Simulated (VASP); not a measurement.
OSZICAR of a VASP run on CaF2 (fluorite):

File OSZICAR:
```
       N       E                     dE             d eps       ncg     rms          rms(c)
DAV:   1     0.235016815374E+03    0.23502E+03   -0.14942E+04   512   0.173E+03
DAV:   2    -0.228698738858E+02   -0.25789E+03   -0.25292E+03   672   0.428E+02
DAV:   3    -0.333369986669E+02   -0.10467E+02   -0.10459E+02   568   0.977E+01
DAV:   4    -0.337565375404E+02   -0.41954E+00   -0.41937E+00   904   0.145E+01
DAV:   5    -0.337602025742E+02   -0.36650E-02   -0.36650E-02   544   0.142E+00    0.700E+00
DAV:   6    -0.260458906821E+02    0.77143E+01   -0.36199E+00   688   0.196E+01    0.313E+00
DAV:   7    -0.264903751305E+02   -0.44448E+00   -0.27204E+00   512   0.169E+01    0.248E+00
DAV:   8    -0.258880710521E+02    0.60230E+00   -0.58852E-01   512   0.970E+00    0.135E+00
DAV:   9    -0.254607410695E+02    0.42733E+00   -0.67450E-01   584   0.751E+00    0.135E+00
DAV:  10    -0.259148197615E+02   -0.45408E+00   -0.69271E-01   576   0.806E+00    0.407E-01
DAV:  11    -0.258952827117E+02    0.19537E-01   -0.14089E-02   600   0.154E+00    0.358E-01
DAV:  12    -0.259288128260E+02   -0.33530E-01   -0.27833E-02   512   0.201E+00    0.242E-02
DAV:  13    -0.259292086116E+02   -0.39579E-03   -0.10540E-03   592   0.407E-01    0.261E-02
DAV:  14    -0.259236188803E+02    0.55897E-02   -0.15104E-03   512   0.464E-01    0.515E-02
DAV:  15    -0.259294906062E+02   -0.58717E-02   -0.18381E-03   512   0.510E-01    0.495E-03
DAV:  16    -0.259295002149E+02   -0.96088E-05   -0.17502E-05   736   0.511E-02    0.229E-03
DAV:  17    -0.259295009647E+02   -0.74978E-06   -0.18540E-06   544   0.172E-02    0.277E-03
DAV:  18    -0.259295013443E+02   -0.37959E-06   -0.18376E-06   576   0.138E-02    0.129E-03
DAV:  19    -0.259295018560E+02   -0.51167E-06   -0.28125E-07   576   0.652E-03    0.354E-04
DAV:  20    -0.259295021277E+02   -0.27175E-06   -0.11186E-07   424   0.430E-03    0.180E-04
DAV:  21    -0.259295021358E+02   -0.80436E-08   -0.17964E-08   408   0.147E-03
   1 F= -.25929502E+02 E0= -.25929502E+02  d E =-.118538E-23
```

Task: Which electronic solver shows in the log?

Result: It is blocked Davidson (ALGO = Normal, or the opening steps of other solvers). The INCAR had ALGO = Normal.

Task: Can the final energy be trusted as converged?

Result: Self-consistency was reached. It stopped with EDIFF = 1E-7, NELM = 100 (r2SCAN meta-GGA, plane waves, VASP's PBE PAW potentials (set 64)).

The compound is CaF2 in the fluorite structure. This cell was strained or had an atom moved on purpose.
